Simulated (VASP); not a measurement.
# CoRh2O4 (Fd-3m) in VASP: single point with PBE

Aim: the single point of CoRh2O4 with PBE.

Everything below comes from runs of VASP 6.6.1. Logs are shortened: lines on timing, memory, paths and dates and some standing lists are left out, and cuts for length are marked.

### Step 1. Starting point

It takes space group Fd-3m (No. 227, cubic). The conventional cell has a = 8.107 Å, b = 8.107 Å, c = 8.107 Å, α = 90.00°, β = 90.00°, γ = 90.00°. Co (site symmetry -43m) has 4 O at 1.98 Å as nearest neighbours. Around Rh (site symmetry -3m) lie 6 O at 1.90 Å. Around O (site symmetry 3m) lie 3 Rh at 1.90 Å and 1 Co at 1.98 Å.

The cell was built by a generator and needn't be a form met in nature.

### Step 2. Single point, PBE, collinear spin, typed start

INCAR reads:

```
SYSTEM = CoRh2O4
PREC = Accurate
ENCUT = 520
EDIFF = 1E-7
ISMEAR = -1
SIGMA = 0.1
LREAL = .False.
LASPH = .True.
NELM = 150
ALGO = Normal
ISIF = 2
LWAVE = .False.
LCHARG = .False.
ISPIN = 2
MAGMOM = 3 3 1 1 1 1 0 0 0 0 0 0 0 0
LORBIT = 11
LMAXMIX = 4
GGA = PE
NBANDS = 80
```

KPOINTS reads:

```
regular mesh
0
Gamma
  4 4 4
  0 0 0
```

POSCAR reads:

```
CoRh2O4
1.0
    0.0000000000      4.0534461800      4.0534461800
    4.0534461800      0.0000000000      4.0534461800
    4.0534461800      4.0534461800      0.0000000000
Co Rh O
2 4 8
Direct
    0.0000000000      0.0000000000      0.0000000000
    0.2500000000      0.2500000000      0.2500000000
    0.6250000000      0.6250000000      0.6250000000
    0.1250000000      0.6250000000      0.6250000000
    0.6250000000      0.6250000000      0.1250000000
    0.6250000000      0.1250000000      0.6250000000
    0.3912000000      0.3912000000      0.3912000000
    0.4236000000      0.8588000000      0.8588000000
    0.3912000000      0.3912000000      0.8264000000
    0.8588000000      0.4236000000      0.8588000000
    0.8264000000      0.3912000000      0.3912000000
    0.8588000000      0.8588000000      0.8588000000
    0.3912000000      0.8264000000      0.3912000000
    0.8588000000      0.8588000000      0.4236000000
```

Potentials or basis: VASP PAW PBE potentials, release 64 (Co, Rh_pv, O).

Command:

```sh
$ cat potpaw_PBE.64/Co/POTCAR potpaw_PBE.64/Rh_pv/POTCAR potpaw_PBE.64/O/POTCAR > POTCAR
$ mpirun -np 1 vasp_std > vasp.out
```

OUTCAR:

```text
SYSTEM = CoRh2O4
   PREC = Accurate
   ENCUT = 520
   EDIFF = 1E-7
   ISMEAR = -1
   LREAL = .False.
   LASPH = .True.
   NELM = 150
   ISIF = 2
   ISPIN = 2
   LORBIT = 11
   GGA = PE

 ion  position               nearest neighbor table
   1  0.000  0.000  0.000-  12 1.98  10 1.98   8 1.98  14 1.98
   2  0.250  0.250  0.250-   7 1.98   9 1.98  11 1.98  13 1.98
   3  0.625  0.625  0.625-   8 1.90   9 1.90  10 1.90  11 1.90  13 1.90  14 1.90   4 2.87   5 2.87
                             6 2.87   5 2.87   6 2.87   4 2.87
   4  0.125  0.625  0.625-   9 1.90  10 1.90  13 1.90  14 1.90   7 1.90  12 1.90   3 2.87   5 2.87
                             6 2.87   3 2.87   5 2.87   6 2.87
   5  0.625  0.625  0.125-   8 1.90  10 1.90  11 1.90  13 1.90  12 1.90   7 1.90   3 2.87   3 2.87
                             4 2.87   6 2.87   6 2.87   4 2.87
   6  0.625  0.125  0.625-   8 1.90   9 1.90  11 1.90  14 1.90  12 1.90   7 1.90   3 2.87   5 2.87
                             3 2.87   4 2.87   5 2.87   4 2.87
   7  0.391  0.391  0.391-   4 1.90   5 1.90   6 1.90   2 1.98
   8  0.424  0.859  0.859-   5 1.90   6 1.90   3 1.90   1 1.98
   9  0.391  0.391  0.826-   4 1.90   6 1.90   3 1.90   2 1.98
  10  0.859  0.424  0.859-   4 1.90   5 1.90   3 1.90   1 1.98
  11  0.826  0.391  0.391-   5 1.90   6 1.90   3 1.90   2 1.98
  12  0.859  0.859  0.859-   4 1.90   5 1.90   6 1.90   1 1.98
  13  0.391  0.826  0.391-   4 1.90   5 1.90   3 1.90   2 1.98
  14  0.859  0.859  0.424-   4 1.90   6 1.90   3 1.90   1 1.98

  LATTYP: Found a face centered cubic cell.
 ALAT       =     8.1068923600

  Lattice vectors:

 A1 = (   0.0000000000,   4.0534461800,   4.0534461800)
 A2 = (   4.0534461800,   0.0000000000,   4.0534461800)
 A3 = (   4.0534461800,   4.0534461800,   0.0000000000)

Analysis of symmetry for initial positions (statically):
=====================================================================
 Subroutine PRICEL returns:
 Original cell was already a primitive cell.

 Routine SETGRP: Setting up the symmetry group for a
 face centered cubic supercell.

 Subroutine GETGRP returns: Found 48 space group operations
 (whereof 24 operations were pure point group operations)
 out of a pool of 48 trial point group operations.

The static configuration has the point symmetry T_d .
 The point group associated with its full space group is O_h .

Analysis of symmetry for dynamics (positions and initial velocities):
=====================================================================
 Subroutine PRICEL returns:
 Original cell was already a primitive cell.

 Routine SETGRP: Setting up the symmetry group for a
 face centered cubic supercell.

 Subroutine GETGRP returns: Found 48 space group operations
 (whereof 24 operations were pure point group operations)
 out of a pool of 48 trial point group operations.

The dynamic configuration has the point symmetry T_d .
 The point group associated with its full space group is O_h .

Analysis of structural, dynamic, and magnetic symmetry:
=====================================================================
 Subroutine PRICEL returns:
 Original cell was already a primitive cell.

 Routine SETGRP: Setting up the symmetry group for a
 face centered cubic supercell.

 Subroutine GETGRP returns: Found 48 space group operations
 (whereof 24 operations were pure point group operations)
 out of a pool of 48 trial point group operations.

The overall configuration has the point symmetry T_d .
 The point group associated with its full space group is O_h .

 Subroutine INISYM returns: Found 48 space group operations
 (whereof 24 operations are pure point group operations),
 and found     1 'primitive' translations

----------------------------------------------------------------------------------------

                                     Primitive cell

  volume of cell :     133.1997

  direct lattice vectors                    reciprocal lattice vectors
     0.000000000  4.053446180  4.053446180    -0.123351829  0.123351829  0.123351829
     4.053446180  0.000000000  4.053446180     0.123351829 -0.123351829  0.123351829
     4.053446180  4.053446180  0.000000000     0.123351829  0.123351829 -0.123351829

  length of vectors
     5.732438562  5.732438562  5.732438562     0.213651635  0.213651635  0.213651635

  position of ions in fractional coordinates (direct lattice)
     0.000000000  0.000000000  0.000000000
     0.250000000  0.250000000  0.250000000
     0.625000000  0.625000000  0.625000000
     0.125000000  0.625000000  0.625000000
[... 95 lines left out ...]
   EMIN   =  10.00;   EMAX   =-10.00  energy-range for DOS
   EFERMI =   0.00;   METHOD = LEGACY
   ISMEAR =    -1;   SIGMA  =   0.10  broadening in eV -4-tet -1-fermi 0-gaus
   EFERMI_NEDOS =   21; number of points for ismear=-14 and -15
   IALGO  =     38    algorithm
   IMIX   =      4    mixing-type and parameters
     AMIX     =   0.40;   BMIX     =  1.00
     AMIX_MAG =   1.60;   BMIX_MAG =  1.00
  volume/ion in A,a.u.               =       9.51        64.21
  Fermi-wavevector in a.u.,A,eV,Ry     =   1.607054  3.036893 35.138735  2.582624
  Thomas-Fermi vector in A             =   2.703144
   LORBIT       =     11    0 simple, 1 ext, 2 COOP (PROOUT), +10 PAW based schemes
   GGA     = PE    functional components
   LHFCALC =     F    Hartree Fock is set to
   AEXX    =    0.0000 exact exchange contribution
   IVDW    =     0    specifies the selected vdW correction
   LEPSILON=     F    determine dielectric tensor
   LRPA    =     F    only Hartree local field effects (RPA)
 spin polarized calculation
  energy-cutoff  :      520.00
  volume of cell :      133.20
 maximum number of plane-waves:      3647
 NGX is ok and might be reduce to    48
   NGX = 21   NGY = 21   NGZ = 21

 number of electron     126.0000000 magnetization      10.0000000

 number of electron     126.0000008 magnetization       5.9319086

 Free energy of the ion-electron system (eV)
  ---------------------------------------------------
  ext. energy  EPLUGINS =         0.00000000
  ---------------------------------------------------
  free energy    TOTEN  =       -87.64227052 eV

  energy without entropy =      -87.58438966  energy(sigma->0) =      -87.61333009

 E-fermi :   9.6348     XC(G=0): -12.7099

 val. band max:        9.3653099579   @ k =   0.5000   0.5000   0.0000
 cond. band min:       9.8514627057   @ k =   0.0000   0.0000   0.0000
 fundamental gap:      0.4861527478
 Fermi energy:         9.6348135867

 spin component 1

 k-point     1 :       0.0000    0.0000    0.0000
  band No.  band energies     occupation
      1     -38.4156      1.00000
      2     -38.0744      1.00000
      3     -38.0743      1.00000
      4     -38.0743      1.00000
      5     -37.8405      1.00000
      6     -37.8404      1.00000
[... 613 lines left out ...]
     74      12.6296      0.00000
     75      15.2393      0.00000
 Fermi energy:         9.6348135867

 spin component 2

 k-point     1 :       0.0000    0.0000    0.0000
  band No.  band energies     occupation
      1     -38.3186      1.00000
      2     -37.9789      1.00000
      3     -37.9789      1.00000
      4     -37.9789      1.00000
      5     -37.7512      1.00000
      6     -37.7512      1.00000
[... 613 lines left out ...]
     74      12.7912      0.00000
     75      15.8175      0.00000
 [bands above 75 left out]

------------------------ aborting loop because EDIFF is reached ----------------------------------------

  FORCE on cell =-STRESS in cart. coord.  units (eV):
  Direction    XX          YY          ZZ          XY          YZ          ZX
  --------------------------------------------------------------------------------------
  -------------------------------------------------------------------------------------
  Total       52.3281617     52.3281617     52.3281617     -0.0000000      0.0000000     -0.0000000
  in kB      629.4233235    629.4233235    629.4233235     -0.0000000      0.0000000     -0.0000000
  external PRESSURE =     629.4233235 kB  Pullay stress =       0.0000000 kB

 VOLUME and BASIS-vectors are now :
 -----------------------------------------------------------------------------
  energy-cutoff  :      520.00
  volume of cell :      133.20
      direct lattice vectors                 reciprocal lattice vectors
     0.000000000  4.053446180  4.053446180    -0.123351829  0.123351829  0.123351829
     4.053446180  0.000000000  4.053446180     0.123351829 -0.123351829  0.123351829
     4.053446180  4.053446180  0.000000000     0.123351829  0.123351829 -0.123351829

 POSITION                                       TOTAL-FORCE (eV/Angst)
 -----------------------------------------------------------------------------------
      0.00000      0.00000      0.00000         0.000000      0.000000      0.000000
      2.02672      2.02672      2.02672         0.000000      0.000000      0.000000
      5.06681      5.06681      5.06681         0.000000      0.000000      0.000000
      5.06681      3.04008      3.04008         0.000000      0.000000      0.000000
      3.04008      3.04008      5.06681         0.000000      0.000000      0.000000
      3.04008      5.06681      3.04008         0.000000      0.000000      0.000000
      3.17142      3.17142      3.17142        -2.523020     -2.523020     -2.523020
      6.96220      5.19814      5.19814         2.523020     -2.523020     -2.523020
      4.93548      4.93548      3.17142         2.523020      2.523020     -2.523020
      5.19814      6.96220      5.19814        -2.523020      2.523020     -2.523020
      3.17142      4.93548      4.93548        -2.523020      2.523020      2.523020
      6.96220      6.96220      6.96220         2.523020      2.523020      2.523020
      4.93548      3.17142      4.93548         2.523020     -2.523020      2.523020
      5.19814      5.19814      6.96220        -2.523020     -2.523020      2.523020
 -----------------------------------------------------------------------------------
    total drift:                                0.000000      0.000000     -0.000000

  FREE ENERGIE OF THE ION-ELECTRON SYSTEM (eV)
  ---------------------------------------------------
  free  energy   TOTEN  =       -87.6422705165 eV

  energy  without entropy=      -87.5843896576  energy(sigma->0) =      -87.61333009

 total charge

# of ion       s       p       d       tot
------------------------------------------
    1        0.333   0.388   7.245   7.967
    2        0.333   0.388   7.245   7.967
    3        0.437   6.486   7.304  14.227
    4        0.437   6.486   7.304  14.227
    5        0.437   6.486   7.304  14.227
    6        0.437   6.486   7.304  14.227
    7        1.560   3.547   0.000   5.107
    8        1.560   3.547   0.000   5.107
    9        1.560   3.547   0.000   5.107
   10        1.560   3.547   0.000   5.107
   11        1.560   3.547   0.000   5.107
   12        1.560   3.547   0.000   5.107
   13        1.560   3.547   0.000   5.107
   14        1.560   3.547   0.000   5.107
--------------------------------------------------
tot         14.893  55.099  43.704 113.696

 magnetization (x)

# of ion       s       p       d       tot
------------------------------------------
    1        0.013   0.058   2.227   2.298
    2        0.013   0.058   2.227   2.298
    3        0.006   0.007   0.108   0.120
    4        0.006   0.007   0.108   0.120
    5        0.006   0.007   0.108   0.120
    6        0.006   0.007   0.108   0.120
    7        0.005   0.068   0.000   0.073
    8        0.005   0.068   0.000   0.073
    9        0.005   0.068   0.000   0.073
   10        0.005   0.068   0.000   0.073
   11        0.005   0.068   0.000   0.073
   12        0.005   0.068   0.000   0.073
   13        0.005   0.068   0.000   0.073
   14        0.005   0.068   0.000   0.073
--------------------------------------------------
tot          0.090   0.688   4.884   5.661
```

Run time: 8.7 min. Hardware: 1 thread of Intel Xeon Platinum 8259CL at 2.50GHz (Skylake/Cascade Lake), shared host; peak memory 0.47 GiB.

Results:

```yaml
Free_energy: -87.6423 eV
Pressure: 62.9 GPa
Largest_force: 4.370 eV/Å
Band_gap_on_the_k_mesh: 0.49 eV, indirect (least direct gap 0.65 eV)
Net_moment: 5.93 μB per cell
Site_moments: Co +2.30; Rh +0.12; O +0.07 μB
Valence_electrons_inside_the_program's_atomic_spheres: Co 7.97; Rh 14.23; O 5.11
```

Forces in eV/Å, atoms in the order of the input:
```
Co   0.000  0.000  0.000
Co   0.000  0.000  0.000
Rh   0.000  0.000  0.000
Rh   0.000  0.000  0.000
Rh   0.000  0.000  0.000
Rh   0.000  0.000  0.000
O   -2.523 -2.523 -2.523
O    2.523 -2.523 -2.523
O    2.523  2.523 -2.523
O   -2.523  2.523 -2.523
O   -2.523  2.523  2.523
O    2.523  2.523  2.523
O    2.523 -2.523  2.523
O   -2.523 -2.523  2.523
```

Levels at points of the mesh, in eV from the valence-band top:
Spin up:
```tsv
k point	band 63	band 64	band 65	band 66	band 67	band 68	band 69	band 70
(0.00, 0.00, 0.00)	-0.96	-0.56	-0.56	-0.56	2.48	3.24	3.24	3.24
(0.50, 0.00, 0.00)	-0.46	-0.46	-0.37	-0.21	2.81	2.81	2.88	3.01
(0.50, 0.50, 0.00)	-0.22	-0.22	0.00	0.00	1.64	1.64	2.52	2.52
```
Spin down:
| k point | band 58 | band 59 | band 60 | band 61 | band 62 | band 63 |
| --- | --- | --- | --- | --- | --- | --- |
| (0.00, 0.00, 0.00) | -0.47 | -0.39 | -0.39 | 0.49 | 0.49 | 0.49 |
| (0.50, 0.00, 0.00) | -0.20 | -0.17 | -0.17 | 0.71 | 0.71 | 0.99 |
| (0.50, 0.50, 0.00) | -0.41 | -0.25 | -0.25 | 0.65 | 0.65 | 0.69 |

Caveat: the pressure on the cell as given is tens of GPa; forces of over 1 eV/Å show positions far from the minimum, so gaps and moduli don't describe the material at rest. A k mesh can miss the band edges.
